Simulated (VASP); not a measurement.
```
CaZn2P2
1.0
    4.01543     0.00000     0.00000
   -2.00772     3.47746     0.00000
    0.00000     0.00000     6.81288
Ca Zn P
1 2 2
Direct
  0.00000   0.00000   0.00000
  0.33333   0.66667   0.63328
  0.66667   0.33333   0.36672
  0.66667   0.33333   0.73625
  0.33333   0.66667   0.26375
```

The base run (VASP): PBE GGA, plane waves, VASP's PBE PAW potentials (set 64). Settings: 400 eV cut-off, 6×6×3 Γ-centred mesh, Gaussian smearing of 0.050 eV, potentials Ca_sv Zn P.

The charge-mixing tags AMIX, BMIX and IMIX are set together in each variant, and the base run leaves them at VASP's defaults; ΔE counts from the base run. The base run took about 20 core-seconds. Costs are core time on shared hosts, one run each; read them as rough ratios.

```json
[
 {"setting": "base run", "cost over the base run": "reference", "electronic steps": "14", "ΔE (meV/atom)": "0.0"},
 {"setting": "AMIX = 0.6, BMIX = 3.0, IMIX = 4", "cost over the base run": "within a factor of 2", "electronic steps": "17", "ΔE (meV/atom)": "0.0"},
 {"setting": "AMIX = 0.1, BMIX = 3.0, IMIX = 4", "cost over the base run": "within a factor of 2", "electronic steps": "19", "ΔE (meV/atom)": "0.0"},
 {"setting": "AMIX = 0.6, BMIX = 3.0, IMIX = 1", "cost over the base run": "about 2 times", "electronic steps": "33", "ΔE (meV/atom)": "0.0"},
 {"setting": "AMIX = 0.05, BMIX = 1.0, IMIX = 1", "cost over the base run": "about 4 times", "electronic steps": "62", "ΔE (meV/atom)": "0.0"}
]
```

Left out are runs that failed, have no time on record or changed the cell.

The structure comes from a computed database's CaZn2P2 entry (P-3m1); how it stands against other phases isn't given here. The cell was not relaxed at this level.
